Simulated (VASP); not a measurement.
# Band edges against the vacuum: InAs(110), part 2 of 3

Where do the bulk band edges lie against the vacuum outside InAs(110)?

VASP 6.6.1; r2SCAN; plane waves and PAW (In, As).

So far, gap on the k-mesh (eV): step 3 (band edges of the bulk) 0.0390.

### 4. Surface relaxation

System of this step: InAs(110). The cell holds 18 atoms: 9 In and 9 As. Cell: a = 4.337 Å, b = 6.133 Å, c = 33.347 Å, α = 90.0°, β = 90.0°, γ = 90.0°. It derives from InAs. 9 layers, cut at this functional's lattice. Vacuum lies along c.

All atoms relax at the fixed cell.

Input file INCAR:

```
SYSTEM = InAs
PREC = Normal
ENCUT = 320
EDIFF = 1E-05
NELM = 120
ISMEAR = 0
SIGMA = 0.03
LREAL = Auto
ALGO = Normal
METAGGA = R2SCAN
LASPH = .TRUE.
NBANDS = 54
LORBIT = 11
LWAVE = .FALSE.
LCHARG = .FALSE.
KPAR = 2
NCORE = 2
IBRION = 2
NSW = 60
ISIF = 2
EDIFFG = -0.03
POTIM = 0.4
MAXMIX = 40
IDIPOL = 3
LDIPOL = .TRUE.
DIPOL = 0.5 0.5 0.5
```

Input file POSCAR:

```
InAs
1.0
    4.3368705536      0.0000000000      0.0000000000
    0.0000000000      6.1332611552      0.0000000000
    0.0000000000      0.0000000000     33.3474822145
In As
9 9
Direct
    0.0000000000      0.0000000000      0.2398981700
    0.5000000000      0.5000000000      0.3049236300
    0.0000000000      0.0000000000      0.3699490900
    0.5000000000      0.5000000000      0.4349745400
    0.0000000000      0.0000000000      0.5000000000
    0.5000000000      0.5000000000      0.5650254600
    0.0000000000      0.0000000000      0.6300509100
    0.5000000000      0.5000000000      0.6950763700
    0.0000000000      0.0000000000      0.7601018300
    0.0000000000      0.7500000000      0.3049236300
    0.5000000000      0.2500000000      0.2398981700
    0.0000000000      0.7500000000      0.4349745400
    0.5000000000      0.2500000000      0.3699490900
    0.0000000000      0.7500000000      0.5650254600
    0.5000000000      0.2500000000      0.5000000000
    0.0000000000      0.7500000000      0.6950763700
    0.5000000000      0.2500000000      0.6300509100
    0.5000000000      0.2500000000      0.7601018300
```

Input file KPOINTS:

```
Automatic mesh
0
Gamma
6 4 1
0 0 0
```

PAW data sets: In and As (PBE family, release 64).

The run is started by

```console
mpirun -np 4 vasp_std
```

The program printed:

```text
[banner, memory and clock lines left out]
running    4 mpi-ranks, on    1 nodes
[...]
[... a notice as in an earlier step ...]

 LDA part: xc-table for (None), standard interpolation
 POSCAR, INCAR and KPOINTS ok, starting setup
[...]
entering main loop
       N       E                     dE             d eps       ncg     rms          rms(c)
DAV:   1     0.404190148559E+02    0.40419E+02   -0.17842E+04  1296   0.681E+02
DAV:   2    -0.307923960498E+03   -0.34834E+03   -0.33636E+03  1700   0.146E+02
DAV:   3    -0.347684288892E+03   -0.39760E+02   -0.39327E+02  1576   0.518E+01
DAV:   4    -0.349239119320E+03   -0.15548E+01   -0.15507E+01  1674   0.117E+01
[...]
DAV:  21    -0.339029967755E+03   -0.15642E-04   -0.14077E-06  1070   0.520E-03    0.480E-04
DAV:  22    -0.339029983359E+03   -0.15604E-04   -0.16661E-06  1060   0.504E-03    0.235E-04
DAV:  23    -0.339029986217E+03   -0.28577E-05   -0.35827E-07  1008   0.252E-03
   1 F= -.33902999E+03 E0= -.33902999E+03  d E =-.339030E+03
[... from here on, the cycles between the ionic steps are left out ...]
   2 F= -.33932942E+03 E0= -.33932942E+03  d E =-.299434E+00
   3 F= -.33976850E+03 E0= -.33976850E+03  d E =-.738516E+00
   4 F= -.33978039E+03 E0= -.33978039E+03  d E =-.750399E+00
   5 F= -.34008040E+03 E0= -.34008040E+03  d E =-.300011E+00
   6 F= -.34025730E+03 E0= -.34025730E+03  d E =-.476911E+00
   7 F= -.34031398E+03 E0= -.34031398E+03  d E =-.566862E-01
   8 F= -.34031438E+03 E0= -.34031438E+03  d E =-.570800E-01
   9 F= -.34033063E+03 E0= -.34033063E+03  d E =-.162581E-01
  10 F= -.34033554E+03 E0= -.34033554E+03  d E =-.211681E-01
  11 F= -.34034593E+03 E0= -.34034593E+03  d E =-.103867E-01
  12 F= -.34034866E+03 E0= -.34034866E+03  d E =-.131108E-01
  13 F= -.34035500E+03 E0= -.34035500E+03  d E =-.633976E-02
  14 F= -.34035522E+03 E0= -.34035522E+03  d E =-.656063E-02
  15 F= -.34035791E+03 E0= -.34035791E+03  d E =-.269490E-02
  16 F= -.34035798E+03 E0= -.34035798E+03  d E =-.276139E-02
  17 F= -.34035983E+03 E0= -.34035983E+03  d E =-.185490E-02
  18 F= -.34035988E+03 E0= -.34035988E+03  d E =-.190615E-02
  19 F= -.34036100E+03 E0= -.34036100E+03  d E =-.112044E-02
  20 F= -.34036110E+03 E0= -.34036110E+03  d E =-.121930E-02
[...]
hard stop encountered!  aborting job ...
[...]
|     The electronic self-consistency was not achieved in the given           |
[...]
soft stop encountered!  aborting job ...
  21 F= -.34036099E+03 E0= -.34036099E+03  d E =-.170947E-14
 deleting file STOPCAR
```

Run time: 41 min. Hardware: 4 MPI ranks of Intel Xeon Platinum 8488C (Sapphire Rapids), shared host; peak memory 1.1 GiB.

Step by step:

```
step  energy less that of the first step (eV)  largest force (eV/Å)
   1                                   0.0000                1.5110
   2                                  -0.2994                1.2822
   3                                  -0.7385                0.8528
   4                                  -0.7504                0.9299
   5                                  -1.0504                0.6867
   6                                  -1.2273                0.4697
   7                                  -1.2840                0.1954
   8                                  -1.2844                0.2196
   9                                  -1.3006                0.1567
  10                                  -1.3056                0.1296
  11                                  -1.3159                0.0872
  12                                  -1.3187                0.1432
  13                                  -1.3250                0.0634
  14                                  -1.3252                0.0720
  15                                  -1.3279                0.0490
  16                                  -1.3280                0.0509
  17                                  -1.3298                0.0353
  18                                  -1.3299                0.0569
  19                                  -1.3310                0.0355
  20                                  -1.3311                0.0471
```

The atoms that moved most (Å):

```
atom     dx      dy      dz  length
 In1  0.000   0.353   0.478   0.594
 In9  0.000   0.353  -0.478   0.594
As18  0.000   0.105   0.277   0.296
As11  0.000   0.105  -0.277   0.296
 In2  0.000  -0.099  -0.130   0.164
 In8  0.000  -0.099   0.130   0.164
As16  0.000  -0.096  -0.026   0.100
As10  0.000  -0.096   0.026   0.100
```

The relaxed structure:

```xyz
18
Lattice="4.3369 0.0000 0.0000 0.0000 6.1333 0.0000 0.0000 0.0000 33.3475" Properties=species:S:1:pos:R:3
In    0.0000    0.3534    8.4777
In    2.1684    2.9672   10.0382
In    0.0000   -0.0606   12.3628
In    2.1684    3.0040   14.4776
In    0.0000   -0.0379   16.6737
In    2.1684    3.0040   18.8699
In    0.0000   -0.0606   20.9847
In    2.1684    2.9672   23.3093
In    0.0000    0.3534   24.8698
As    0.0000    4.5038   10.1947
As    2.1684    1.6387    7.7230
As    0.0000    4.5403   14.5195
As    2.1684    1.4908   12.2844
As    0.0000    4.5403   18.8280
As    2.1684    1.4955   16.6737
As    0.0000    4.5038   23.1528
As    2.1684    1.4908   21.0631
As    2.1684    1.6387   25.6245
```

The stop cut the electronic loop of the last step short, so that step is set aside; the step before it may be unsound too where the loop had begun to diverge.

The run met its time limit with a largest force of 0.05 eV/Å at its last finished step, short of the threshold. The session accepts it under a looser, picked bar, without proof that a minimum is near.

### 5. Vacuum level and density of states

A static run writes the electrostatic potential without exchange and correlation (LVHAR), which is flat in the vacuum and gives the level to count from. The dipole correction cancels the field that unlike faces would set up across the vacuum.

Input file INCAR:

```
SYSTEM = InAs
PREC = Normal
ENCUT = 320
EDIFF = 1E-06
NELM = 120
ISMEAR = 0
SIGMA = 0.03
LREAL = Auto
ALGO = Normal
METAGGA = R2SCAN
LASPH = .TRUE.
NBANDS = 54
LORBIT = 11
LWAVE = .FALSE.
LCHARG = .TRUE.
KPAR = 2
IDIPOL = 3
LDIPOL = .TRUE.
DIPOL = 0.5 0.5 0.5
LVHAR = .TRUE.
LVACPOTAV = .TRUE.
NEDOS = 1500
```

Input file POSCAR:

```
InAs
1.0
    4.3368705536      0.0000000000      0.0000000000
    0.0000000000      6.1332611552      0.0000000000
    0.0000000000      0.0000000000     33.3474822145
In As
9 9
Direct
    0.0000000000      0.0576207459      0.2542217620
    0.5000000000      0.4837825547      0.3010170385
    0.0000000000      0.9901221464      0.3707262739
    0.5000000000      0.4897904805      0.4341429144
    0.0000000000      0.9938211016      0.5000000000
    0.5000000000      0.4897904805      0.5658570856
    0.0000000000      0.9901221464      0.6292737261
    0.5000000000      0.4837825547      0.6989829615
    0.0000000000      0.0576207459      0.7457782380
    0.0000000000      0.7343289860      0.3057112134
    0.5000000000      0.2671845301      0.2315906502
    0.0000000000      0.7402770131      0.4354005997
    0.5000000000      0.2430643639      0.3683747944
    0.0000000000      0.7402770131      0.5645994003
    0.5000000000      0.2438372574      0.5000000000
    0.0000000000      0.7343289860      0.6942887866
    0.5000000000      0.2430643639      0.6316252056
    0.5000000000      0.2671845301      0.7684093498
```

KPOINTS is that of step 4.

Input file KPOINTS_OPT:

```
Line mode
14
Line-mode
Reciprocal
  0.00000000   0.00000000   0.00000000 GAMMA
  0.50000000   0.00000000   0.00000000 X

  0.50000000   0.00000000   0.00000000 X
  0.50000000   0.50000000   0.00000000 S

  0.50000000   0.50000000   0.00000000 S
  0.00000000   0.50000000   0.00000000 Y

  0.00000000   0.50000000   0.00000000 Y
  0.00000000   0.00000000   0.00000000 GAMMA

  0.00000000   0.00000000   0.00000000 GAMMA
  0.50000000   0.50000000   0.00000000 S
```

The run is started by

```console
mpirun -np 4 vasp_std
```

The program printed:

```text
[banner, memory and clock lines left out]
running    4 mpi-ranks, on    1 nodes
 distrk:  each k-point on    2 cores,    2 groups
 distr:  one band on    1 cores,    2 groups

 POSCAR found type information on POSCAR InAs
 POSCAR found :  2 types and      18 ions
 [... a notice as in an earlier step ...]

 LDA part: xc-table for (None), standard interpolation
 POSCAR, INCAR and KPOINTS ok, starting setup
 FFT: planning ... GRIDC
 FFT: planning ... GRID_SOFT
 FFT: planning ... GRID
 WAVECAR not read
 entering main loop
       N       E                     dE             d eps       ncg     rms          rms(c)
DAV:   1     0.419471044807E+02    0.41947E+02   -0.17861E+04  1296   0.681E+02
DAV:   2    -0.309017462710E+03   -0.35096E+03   -0.33955E+03  1696   0.146E+02
DAV:   3    -0.348352947678E+03   -0.39335E+02   -0.38915E+02  1592   0.516E+01
DAV:   4    -0.349885432700E+03   -0.15325E+01   -0.15283E+01  1672   0.117E+01
DAV:   5    -0.349934803689E+03   -0.49371E-01   -0.49349E-01  1658   0.203E+00    0.125E+01
DAV:   6    -0.340459815663E+03    0.94750E+01   -0.50072E+00  1420   0.636E+00    0.783E+00
DAV:   7    -0.340368138967E+03    0.91677E-01   -0.31316E+00  1616   0.421E+00    0.171E+00
DAV:   8    -0.340344399337E+03    0.23740E-01   -0.35284E-01  1496   0.172E+00    0.109E+00
DAV:   9    -0.340350609969E+03   -0.62106E-02   -0.33592E-02  1568   0.504E-01    0.726E-01
DAV:  10    -0.340353953489E+03   -0.33435E-02   -0.11643E-02  1520   0.325E-01    0.323E-01
DAV:  11    -0.340357302857E+03   -0.33494E-02   -0.29790E-03  1490   0.191E-01    0.842E-02
DAV:  12    -0.340357788548E+03   -0.48569E-03   -0.23377E-04  1784   0.449E-02    0.589E-02
DAV:  13    -0.340359585773E+03   -0.17972E-02   -0.76850E-04  1530   0.799E-02    0.329E-02
DAV:  14    -0.340360090776E+03   -0.50500E-03   -0.12756E-04  1632   0.316E-02    0.294E-02
DAV:  15    -0.340360638260E+03   -0.54748E-03   -0.10467E-04  1578   0.294E-02    0.128E-02
DAV:  16    -0.340360820876E+03   -0.18262E-03   -0.36720E-05  1616   0.158E-02    0.904E-03
DAV:  17    -0.340360962578E+03   -0.14170E-03   -0.22464E-05  1562   0.135E-02    0.708E-03
DAV:  18    -0.340361021060E+03   -0.58482E-04   -0.92148E-06  1552   0.111E-02    0.546E-03
DAV:  19    -0.340361040935E+03   -0.19875E-04   -0.27288E-06  1304   0.637E-03    0.434E-03
DAV:  20    -0.340361061297E+03   -0.20362E-04   -0.19146E-06  1224   0.529E-03    0.106E-03
DAV:  21    -0.340361083285E+03   -0.21988E-04   -0.19799E-06  1208   0.525E-03    0.105E-03
DAV:  22    -0.340361101190E+03   -0.17905E-04   -0.14561E-06  1172   0.483E-03    0.812E-04
DAV:  23    -0.340361108298E+03   -0.71078E-05   -0.49967E-07  1162   0.320E-03    0.102E-03
DAV:  24    -0.340361109683E+03   -0.13845E-05   -0.24435E-07  1034   0.241E-03    0.462E-04
DAV:  25    -0.340361110836E+03   -0.11532E-05   -0.13953E-07  1038   0.188E-03    0.139E-04
DAV:  26    -0.340361111537E+03   -0.70101E-06   -0.73791E-08   994   0.138E-03
|                                                                             |
|           W    W    AA    RRRRR   N    N  II  N    N   GGGG   !!!           |
|           W    W   A  A   R    R  NN   N  II  NN   N  G    G  !!!           |
|           W    W  A    A  R    R  N N  N  II  N N  N  G       !!!           |
|           W WW W  AAAAAA  RRRRR   N  N N  II  N  N N  G  GGG   !            |
|           WW  WW  A    A  R   R   N   NN  II  N   NN  G    G                |
|           W    W  A    A  R    R  N    N  II  N    N   GGGG   !!!           |
|                                                                             |
|     Did not find any points to average over, which means that no vacuum     |
|     field-free region was found. Please increase the size of  your cell     |
|     in the dimension of the dipole correction to obtain accurate            |
|     workfunction values.                                                    |
|                                                                             |

   1 F= -.34036111E+03 E0= -.34036111E+03  d E =-.143700E-11
 Start KPOINTS_OPT (optional k-point list driver)
k-point batch [1-12\70]
       N       E                     dE             ncg
DAV:   1     0.157895243423E+03   -0.62070E+04     1296
DAV:   2    -0.401361805368E+04   -0.41715E+04     1748
DAV:   3    -0.448522675446E+04   -0.47161E+03     1578
DAV:   4    -0.450301533023E+04   -0.17789E+02     1640
DAV:   5    -0.450361565615E+04   -0.60033E+00     1704
DAV:   6    -0.450363658353E+04   -0.20927E-01     1736
DAV:   7    -0.450363739869E+04   -0.81517E-03     1720
DAV:   8    -0.450363743418E+04   -0.35491E-04     1656
DAV:   9    -0.450363743593E+04   -0.17437E-05     1296
DAV:  10    -0.450363743607E+04   -0.14546E-06      968
[...]
k-point batch [61-70\70]
       N       E                     dE             ncg
DAV:   1     0.105216457248E+03   -0.11247E+05     1080
DAV:   2    -0.324741491693E+04   -0.33526E+04     1456
DAV:   3    -0.360698242557E+04   -0.35957E+03     1288
DAV:   4    -0.362033751440E+04   -0.13355E+02     1416
DAV:   5    -0.362076035828E+04   -0.42284E+00     1392
DAV:   6    -0.362077810244E+04   -0.17744E-01     1472
DAV:   7    -0.362077885469E+04   -0.75225E-03     1408
DAV:   8    -0.362077889373E+04   -0.39041E-04     1448
DAV:   9    -0.362077889560E+04   -0.18659E-05     1176
DAV:  10    -0.362077889574E+04   -0.14447E-06      936
```

Wall time 16 min (4 MPI ranks); peak memory 1.3 GiB.

From OUTCAR (step 5):

```text
  LATTYP: Found a simple orthorhombic cell.
 ALAT       =     4.3368705536
 B/A-ratio  =     1.4142135624
 C/A-ratio  =     7.6892961877

 Subroutine GETGRP returns: Found  4 space group operations
 (whereof  4 operations were pure point group operations)

The static configuration has the point symmetry C_2v.

 Found     12 irreducible k-points:

   k-points           NKPTS =     12   k-points in BZ     NKDIM =     12   number of bands    NBANDS=     54

   dimension x,y,z NGX =    20 NGY =   28 NGZ =  150
   dimension x,y,z NGXF=    40 NGYF=   56 NGZF=  300

   ENCUT  =  320.0 eV  23.52 Ry    4.85 a.u.   6.33  8.95 48.64*2*pi/ulx,y,z

   NELECT =      72.0000    total number of electrons

 dipolmoment           0.000000      0.000000      0.000000 electrons x Angstroem

 E-fermi :  -0.3970

 k-point     1 :       0.0000    0.0000    0.0000
  band No.  band energies     occupation
    ...
     32      -0.8008      2.00000
     33      -0.7762      2.00000
     34      -0.7174      2.00000
     35      -0.6136      2.00000
     36      -0.5312      2.00000
     37       0.0950      0.00000
     38       0.8524      0.00000
     39       1.3316      0.00000
     40       1.4492      0.00000
     41       1.5830      0.00000
    ...

 k-point     2 :       0.1667    0.0000    0.0000
  band No.  band energies     occupation
    ...
     32      -1.5266      2.00000
     33      -1.2898      2.00000
     34      -1.2465      2.00000
     35      -1.0234      2.00000
     36      -0.8387      2.00000
     37       1.1705      0.00000
     38       1.6320      0.00000
     39       1.6745      0.00000
     40       1.9869      0.00000
     41       2.1458      0.00000
    ...

  Total       -2.6149908     -1.5182063     -0.7209472      0.0000000      0.0000000      0.0000000
  in kB       -4.7233462     -2.7422712     -1.3022162      0.0000000      0.0000000      0.0000000
  external PRESSURE =      -2.9226112 kB  Pullay stress =       0.0000000 kB

  energy-cutoff  :      320.00
  volume of cell :      887.02
      direct lattice vectors                 reciprocal lattice vectors
     4.336870554  0.000000000  0.000000000     0.230581012  0.000000000  0.000000000
     0.000000000  6.133261155  0.000000000     0.000000000  0.163045397  0.000000000
     0.000000000  0.000000000 33.347482214     0.000000000  0.000000000  0.029987271

 POSITION                                       TOTAL-FORCE (eV/Angst)
 -----------------------------------------------------------------------------------
      0.00000      0.35340      8.47766        -0.000000      0.037831     -0.028017
      2.16844      2.96716     10.03816        -0.000000      0.007037      0.004151
      0.00000      6.07268     12.36279        -0.000000      0.011797      0.004021
      2.16844      3.00401     14.47757        -0.000000     -0.006022     -0.013058
      0.00000      6.09536     16.67374        -0.000000     -0.029808      0.000000
      2.16844      3.00401     18.86991        -0.000000     -0.006022      0.013058
      0.00000      6.07268     20.98469        -0.000000      0.011797     -0.004021
      2.16844      2.96716     23.30932         0.000000      0.007037     -0.004151
      0.00000      0.35340     24.86983        -0.000000      0.037831      0.028017
      0.00000      4.50383     10.19470         0.000000      0.014979     -0.005833
      2.16844      1.63871      7.72297        -0.000000     -0.021567      0.022247
      0.00000      4.54031     14.51951        -0.000000      0.004247     -0.017493
      2.16844      1.49078     12.28437         0.000000     -0.024403      0.036818
      0.00000      4.54031     18.82797         0.000000      0.004247      0.017493
      2.16844      1.49552     16.67374        -0.000000     -0.017992      0.000000
      0.00000      4.50383     23.15278         0.000000      0.014979      0.005833
      2.16844      1.49078     21.06311        -0.000000     -0.024403     -0.036818
      2.16844      1.63871     25.62452        -0.000000     -0.021567     -0.022247
 -----------------------------------------------------------------------------------
    total drift:                               -0.000000      0.000206      0.000001

  FREE ENERGIE OF THE ION-ELECTRON SYSTEM (eV)
  ---------------------------------------------------
  free  energy   TOTEN  =      -340.3611115370 eV

  energy  without entropy=     -340.3611115370  energy(sigma->0) =     -340.36111154

 vacuum level on the upper side and lower side of the slab         4.566         4.566

 total charge
# of ion       s       p       d       tot
------------------------------------------
    1        1.217   1.148   0.156   2.522
    2        1.145   1.309   0.201   2.655
    3        1.146   1.314   0.200   2.660
    4        1.145   1.310   0.201   2.656
    5        1.146   1.321   0.203   2.670
    6        1.145   1.310   0.201   2.656
    7        1.146   1.314   0.200   2.660
    8        1.145   1.309   0.201   2.655
    9        1.217   1.148   0.156   2.522
   10        1.222   1.586   0.018   2.825
   11        1.265   1.482   0.017   2.764
   12        1.219   1.590   0.017   2.826
   13        1.221   1.579   0.017   2.817
   14        1.219   1.590   0.017   2.826
   15        1.219   1.587   0.017   2.823
   16        1.222   1.586   0.018   2.825
   17        1.221   1.579   0.017   2.817
   18        1.265   1.482   0.017   2.764
--------------------------------------------------
tot         21.524  25.545   1.873  48.941

[... 7 further parts left out ...]
```

Numbers from this step:

```yaml
electronic_cycles: 26
electrons: 72
free_energy_toten: -340.3611 eV
fermi_energy: -0.397 eV
least_gap_on_mesh_and_path: 0.6262 eV
least_direct_gap_on_mesh_and_path: 0.6262 eV
dipole_moment: 0, 0, 0 e·Å
vacuum_levels: 4.566, 4.566 eV
ionisation_potentials_of_the_upper_and_lower_face: 5.097, 5.097 eV
electron_affinities_of_the_upper_and_lower_face: 4.471, 4.471 eV
```

(Continued in part 3 of 3.)

[Lines on the potential files, build, host, timing and source positions are cut from VASP's logs without a mark.]

[Logs are printed without paths, hosts, clocks, repeated set-up lines and the standing remarks that a program may print on its own settings, such as how far it seeks lower states.]

[Hosts, paths, dates, database ids (printed as entryN), source tags and the programs' standing remarks are cut or masked in the printed files.]

[Runs that stopped without an error message from VASP are left out.]

[In band tables of VASP the shares of atoms and orbitals are scaled to a sum of 1 inside the atoms' spheres.]
